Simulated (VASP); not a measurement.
# YV2ClO5 (Pmmm) in VASP: further runs

Runs on YV2ClO5. Level: r2SCAN. Tasks: single point.

All numbers are computed with VASP 6.6.1; they aren't measurements. Logs are shortened: lines on timing, memory, paths and dates and some standing lists are left out, and cuts for length are marked.

### 1 The crystal as given

Symmetry: Pmmm, No. 47, orthorhombic system. The conventional cell has a = 3.837 Å, b = 3.857 Å, c = 7.418 Å, α = 90.00°, β = 90.00°, γ = 90.00°. Around Y (site symmetry mmm) lie 8 O at 2.37 Å. Cl (site symmetry mmm) has 12 O at 2.72 to 3.02 Å as nearest neighbours. Around V (site symmetry mm2) lie 5 O at 1.95 to 1.96 Å. Around O (site symmetry mmm) lie 2 V at 1.96 Å. O (site symmetry mm2) has 2 V at 1.95 Å as nearest neighbours. Around O (site symmetry mm2) lie 2 V at 1.96 Å.

The cell was built by a generator and needn't be a form met in nature.

### 2 Single point, r2SCAN

Input file POSCAR:

```
YV2ClO5
1.0
    3.8567183200      0.0000000000      0.0000000000
    0.0000000000      3.8372456400      0.0000000000
    0.0000000000      0.0000000000      7.4179046200
Y Cl V O
1 1 2 5
Direct
    0.0000000000      0.0000000000      0.5000000000
    0.0000000000      0.0000000000      0.0000000000
    0.5000000000      0.5000000000      0.2639900000
    0.5000000000      0.5000000000      0.7360100000
    0.5000000000      0.5000000000      0.0000000000
    0.5000000000      0.0000000000      0.3137000000
    0.5000000000      0.0000000000      0.6863000000
    0.0000000000      0.5000000000      0.3127000000
    0.0000000000      0.5000000000      0.6873000000
```

Input file INCAR.step1:

```
SYSTEM = YV2ClO5
PREC = Accurate
ENCUT = 520
ISMEAR = -1
SIGMA = 0.0327
LREAL = .False.
LASPH = .True.
NELM = 60
NBANDS = 47
GGA = PE
ALGO = Normal
EDIFF = 1E-4
LWAVE = .True.
LCHARG = .False.
```

Input file INCAR.step2:

```
SYSTEM = YV2ClO5
PREC = Accurate
ENCUT = 520
EDIFF = 1E-7
ISMEAR = -1
SIGMA = 0.0327
LREAL = .False.
LASPH = .True.
NELM = 60
ALGO = Normal
ISIF = 2
LWAVE = .False.
LCHARG = .False.
METAGGA = R2SCAN
LMIXTAU = .True.
NBANDS = 47
ISTART = 1
```

Input file KPOINTS:

```
Automatic mesh
0
Gamma
  5 5 3
  0 0 0
```

Potentials or basis: VASP PAW PBE potentials, release 64 (Y_sv, Cl, V_sv, O).

Launch:

```sh
$ cat potpaw_PBE.64/Y_sv/POTCAR potpaw_PBE.64/Cl/POTCAR potpaw_PBE.64/V_sv/POTCAR potpaw_PBE.64/O/POTCAR > POTCAR
$ cp INCAR.step1 INCAR
$ mpirun -np 1 vasp_std > vasp.out
$ cp INCAR.step2 INCAR
$ mpirun -np 1 vasp_std > vasp.out
```

OUTCAR:

```text
SYSTEM = YV2ClO5
   PREC = Accurate
   ENCUT = 520
   EDIFF = 1E-7
   ISMEAR = -1
   LREAL = .False.
   LASPH = .True.
   NELM = 60
   ISIF = 2
   METAGGA = R2SCAN
   ISTART = 1

 ion  position               nearest neighbor table
   1  0.000  0.000  0.500-   8 2.37   9 2.37   8 2.37   9 2.37   6 2.37   7 2.37   6 2.37   7 2.37
                             3 3.23   4 3.23   3 3.23   4 3.23   3 3.23   4 3.23   3 3.23   4 3.23
   2  0.000  0.000  0.000-
   3  0.500  0.500  0.264-   6 1.95   6 1.95   5 1.96   8 1.96   8 1.96   1 3.23   1 3.23   1 3.23
                             1 3.23
   4  0.500  0.500  0.736-   7 1.95   7 1.95   5 1.96   9 1.96   9 1.96   1 3.23   1 3.23   1 3.23
                             1 3.23
   5  0.500  0.500  0.000-   3 1.96   4 1.96
   6  0.500  0.000  0.314-   3 1.95   3 1.95   1 2.37   1 2.37
   7  0.500  0.000  0.686-   4 1.95   4 1.95   1 2.37   1 2.37
   8  0.000  0.500  0.313-   3 1.96   3 1.96   1 2.37   1 2.37
   9  0.000  0.500  0.687-   4 1.96   4 1.96   1 2.37   1 2.37

  LATTYP: Found a simple orthorhombic cell.
 ALAT       =     3.8372456400
 B/A-ratio  =     1.0050746504
 C/A-ratio  =     1.9331325946

  Lattice vectors:

 A1 = (   0.0000000000,  -3.8372456400,   0.0000000000)
 A2 = (   3.8567183200,   0.0000000000,   0.0000000000)
 A3 = (   0.0000000000,   0.0000000000,   7.4179046200)

Analysis of symmetry for initial positions (statically):
=====================================================================
 Subroutine PRICEL returns:
 Original cell was already a primitive cell.

 Routine SETGRP: Setting up the symmetry group for a
 simple orthorhombic supercell.

 Subroutine GETGRP returns: Found  8 space group operations
 (whereof  8 operations were pure point group operations)
 out of a pool of  8 trial point group operations.

The static configuration has the point symmetry D_2h.

Analysis of symmetry for dynamics (positions and initial velocities):
=====================================================================
 Subroutine PRICEL returns:
 Original cell was already a primitive cell.

 Routine SETGRP: Setting up the symmetry group for a
 simple orthorhombic supercell.

 Subroutine GETGRP returns: Found  8 space group operations
 (whereof  8 operations were pure point group operations)
 out of a pool of  8 trial point group operations.

The dynamic configuration has the point symmetry D_2h.

 Subroutine INISYM returns: Found  8 space group operations
 (whereof  8 operations are pure point group operations),
 and found     1 'primitive' translations

----------------------------------------------------------------------------------------

                                     Primitive cell

  volume of cell :     109.7789

  direct lattice vectors                    reciprocal lattice vectors
     3.856718320  0.000000000  0.000000000     0.259287798  0.000000000  0.000000000
     0.000000000  3.837245640  0.000000000     0.000000000  0.260603593  0.000000000
     0.000000000  0.000000000  7.417904620     0.000000000  0.000000000  0.134808959

  length of vectors
     3.856718320  3.837245640  7.417904620     0.259287798  0.260603593  0.134808959

  position of ions in fractional coordinates (direct lattice)
     0.000000000  0.000000000  0.500000000
     0.000000000  0.000000000  0.000000000
     0.500000000  0.500000000  0.263990000
     0.500000000  0.500000000  0.736010000
     0.500000000  0.500000000  0.000000000
     0.500000000  0.000000000  0.313700000
     0.500000000  0.000000000  0.686300000
     0.000000000  0.500000000  0.312700000
     0.000000000  0.500000000  0.687300000

  ion indices of the primitive-cell ions
   primitive index   ion index
                 1           1
                 2           2
                 3           3
                 4           4
                 5           5
                 6           6
                 7           7
                 8           8
                 9           9

----------------------------------------------------------------------------------------

 KPOINTS: Automatic mesh

Automatic generation of k-mesh.
 Grid dimensions read from file:
 generate k-points for:    5    5    3

 Generating k-lattice:

  Cartesian coordinates                     Fractional coordinates (reciprocal lattice)
     0.051857560  0.000000000  0.000000000     0.200000000  0.000000000  0.000000000
     0.000000000  0.052120719  0.000000000     0.000000000  0.200000000  0.000000000
     0.000000000  0.000000000  0.044936320     0.000000000  0.000000000  0.333333333

  Length of vectors
     0.051857560  0.052120719  0.044936320

  Shift w.r.t. Gamma in fractional coordinates (k-lattice)
     0.000000000  0.000000000  0.000000000

 Subroutine IBZKPT returns following result:
 ===========================================

 Found     18 irreducible k-points:

 Following reciprocal coordinates:
            Coordinates               Weight
  0.000000  0.000000  0.000000      1.000000
  0.200000  0.000000  0.000000      2.000000
  0.400000  0.000000  0.000000      2.000000
  0.000000  0.200000  0.000000      2.000000
  0.200000  0.200000  0.000000      4.000000
  0.400000  0.200000  0.000000      4.000000
[... 10 lines left out ...]
  0.200000  0.400000  0.333333      8.000000
  0.400000  0.400000  0.333333      8.000000
   k-points           NKPTS =     18   k-points in BZ     NKDIM =     18   number of bands    NBANDS=     47
   number of dos      NEDOS =    301   number of ions     NIONS =      9
   total plane-waves  NPLWV =  50400
   dimension x,y,z NGX =    30 NGY =   30 NGZ =   56
   dimension x,y,z NGXF=    60 NGYF=   60 NGZF=  112
   ions per type =               1   1   2   5
   NGX,Y,Z   is equivalent  to a cutoff of  12.93, 13.00, 12.55 a.u.
   NGXF,Y,Z  is equivalent  to a cutoff of  25.86, 25.99, 25.10 a.u.
 SYSTEM =  YV2ClO5
   PREC   = accura    normal or accurate (medium, high low for compatibility)
   ISTART =      1    job   : 0-new  1-cont  2-samecut
   ICHARG =      0    charge: 1-file 2-atom 10-const
   ISPIN  =      1    spin polarized calculation?
   LNONCOLLINEAR =      F non collinear calculations
   LSORBIT =      F    spin-orbit coupling
   LASPH  =      T    aspherical Exc in radial PAW
   ENCUT  =  520.0 eV  38.22 Ry    6.18 a.u.   7.17  7.13 13.79*2*pi/ulx,y,z
   NELM   =     60;   NELMIN=  2; NELMDL=  0     # of ELM steps
   EDIFF  = 0.1E-06   stopping-criterion for ELM
   LREAL  =      F    real-space projection
   EDIFFG = 0.1E-05   stopping-criterion for IOM
   NSW    =      0    number of steps for IOM
   IBRION =     -1    ionic relax: 0-MD 1-quasi-New 2-CG
   NFREE  =      0    steps in history (QN), initial steepest desc. (CG)
   ISIF   =      2    stress and relaxation
   ISYM   =      2    0-nonsym 1-usesym 2-fastsym
   POTIM  = 0.5000    time-step for ionic-motion
   TEBEG  =    0.0;   TEEND  =   0.0 temperature during run
   PSTRESS=    0.0 pullay stress
   NELECT =      74.0000    total number of electrons
   NUPDOWN=      -1.0000    fix difference up-down
   EMIN   =  10.00;   EMAX   =-10.00  energy-range for DOS
   EFERMI =   0.00;   METHOD = LEGACY
   ISMEAR =    -1;   SIGMA  =   0.03  broadening in eV -4-tet -1-fermi 0-gaus
   EFERMI_NEDOS =   21; number of points for ismear=-14 and -15
   IALGO  =     38    algorithm
   IMIX   =      4    mixing-type and parameters
     AMIX     =   0.40;   BMIX     =  1.00
     AMIX_MAG =   1.60;   BMIX_MAG =  1.00
  volume/ion in A,a.u.               =      12.20        82.31
  Fermi-wavevector in a.u.,A,eV,Ry     =   1.435421  2.712551 28.033880  2.060432
  Thomas-Fermi vector in A             =   2.554721
   LORBIT       =      0    0 simple, 1 ext, 2 COOP (PROOUT), +10 PAW based schemes
   METAGGA = R2SCAN    functional components
   LHFCALC =     F    Hartree Fock is set to
   AEXX    =    0.0000 exact exchange contribution
   IVDW    =     0    specifies the selected vdW correction
   LEPSILON=     F    determine dielectric tensor
   LRPA    =     F    only Hartree local field effects (RPA)
 non-spin polarized calculation
  energy-cutoff  :      520.00
  volume of cell :      109.78
 maximum number of plane-waves:      2969
 NGX is ok and might be reduce to    30
   NGX = 15   NGY = 15   NGZ = 27

 number of electron      74.0000012 magnetization

 Free energy of the ion-electron system (eV)
  ---------------------------------------------------
  ext. energy  EPLUGINS =         0.00000000
  ---------------------------------------------------
  free energy    TOTEN  =      -104.94813326 eV

  energy without entropy =     -104.91324075  energy(sigma->0) =     -104.93068701

 E-fermi :   5.0255     XC(G=0): -11.9101

 val. band max:        5.0238089983   @ k =   0.0000   0.2000   0.3333
 cond. band min:       5.0451452484   @ k =   0.4000   0.4000   0.3333
 fundamental gap:      0.0213362501
 Fermi energy:         5.0255278605

 k-point     1 :       0.0000    0.0000    0.0000
  band No.  band energies     occupation
      1     -63.5122      2.00000
      2     -63.5110      2.00000
      3     -38.4121      2.00000
      4     -36.2051      2.00000
      5     -36.2032      2.00000
      6     -36.1942      2.00000
[... 39 lines left out ...]
     46       7.7551      0.00000
     47       8.5072      0.00000

 k-point     2 :       0.2000    0.0000    0.0000
  band No.  band energies     occupation
      1     -63.5119      2.00000
      2     -63.5108      2.00000
      3     -38.4071      2.00000
      4     -36.2046      2.00000
      5     -36.2040      2.00000
      6     -36.2034      2.00000
[... 39 lines left out ...]
     46       7.9248      0.00000
     47       8.9602      0.00000

 k-point     3 :       0.4000    0.0000    0.0000
  band No.  band energies     occupation
      1     -63.5115      2.00000
      2     -63.5104      2.00000
      3     -38.3990      2.00000
      4     -36.2211      2.00000
      5     -36.2199      2.00000
      6     -36.2039      2.00000
[... 739 lines left out ...]
     46       8.5921      0.00000
     47       9.7045      0.00000

 k-point    18 :       0.4000    0.4000    0.3333
  band No.  band energies     occupation
      1     -63.5106      2.00000
      2     -63.5099      2.00000
      3     -38.3824      2.00000
      4     -36.2343      2.00000
      5     -36.2328      2.00000
      6     -36.2214      2.00000
[... 39 lines left out ...]
     46       9.4301      0.00000
     47      10.0733      0.00000

------------------------ aborting loop because EDIFF is reached ----------------------------------------

  FORCE on cell =-STRESS in cart. coord.  units (eV):
  Direction    XX          YY          ZZ          XY          YZ          ZX
  --------------------------------------------------------------------------------------
  -------------------------------------------------------------------------------------
  Total       -4.9820059     -4.3968784     -8.2666132      0.0000000      0.0000000      0.0000000
  in kB      -72.7103192    -64.1706258   -120.6478071      0.0000000      0.0000000      0.0000000
  external PRESSURE =     -85.8429174 kB  Pullay stress =       0.0000000 kB

 VOLUME and BASIS-vectors are now :
 -----------------------------------------------------------------------------
  energy-cutoff  :      520.00
  volume of cell :      109.78
      direct lattice vectors                 reciprocal lattice vectors
     3.856718320  0.000000000  0.000000000     0.259287798  0.000000000  0.000000000
     0.000000000  3.837245640  0.000000000     0.000000000  0.260603593  0.000000000
     0.000000000  0.000000000  7.417904620     0.000000000  0.000000000  0.134808959

 POSITION                                       TOTAL-FORCE (eV/Angst)
 -----------------------------------------------------------------------------------
      0.00000      0.00000      3.70895         0.000000      0.000000     -0.000000
      0.00000      0.00000      0.00000         0.000000      0.000000     -0.000000
      1.92836      1.91862      1.95825         0.000000      0.000000     -3.551223
      1.92836      1.91862      5.45965         0.000000     -0.000000      3.551223
      1.92836      1.91862      0.00000         0.000000      0.000000     -0.000000
      1.92836      0.00000      2.32700         0.000000      0.000000      0.515651
      1.92836      0.00000      5.09091         0.000000      0.000000     -0.515651
      0.00000      1.91862      2.31958         0.000000      0.000000      0.561374
      0.00000      1.91862      5.09833         0.000000      0.000000     -0.561374
 -----------------------------------------------------------------------------------
    total drift:                                0.000000      0.000000      0.000000

  FREE ENERGIE OF THE ION-ELECTRON SYSTEM (eV)
  ---------------------------------------------------
  free  energy   TOTEN  =      -104.9481332644 eV

  energy  without entropy=     -104.9132407463  energy(sigma->0) =     -104.93068701
```

Run time: 5 min. Hardware: 1 thread of Intel Xeon Platinum 8488C (Sapphire Rapids), shared host; peak memory 0.29 GiB.

What came out:

```yaml
Free_energy: -104.9481 eV
Pressure: -8.6 GPa
Largest_force: 3.551 eV/Å
Band_gap_on_the_k_mesh: none (metal or under the smearing width)
```

Forces in eV/Å, atoms in the order of the input:
```
Y    0.000  0.000  0.000
Cl   0.000  0.000  0.000
V    0.000  0.000 -3.551
V    0.000  0.000  3.551
O    0.000  0.000  0.000
O    0.000  0.000  0.516
O    0.000  0.000 -0.516
O    0.000  0.000  0.561
O    0.000  0.000 -0.561
```

Stress tensor (GPa, compression positive):
```
 -7.27   0.00   0.00
  0.00  -6.42   0.00
  0.00   0.00 -12.06
```

Caveat: the PAW data sets were made with another functional, which shifts forces and pressure a little; the run has no spin polarisation; semilocal functionals often make such compounds metallic where correlation or magnetic order opens a gap, which also shifts bond lengths. With open d or f shells a metallic result of r2SCAN can be an artefact of self-interaction; +U or a hybrid may open a gap.

(Continued in part 2 of 2.)
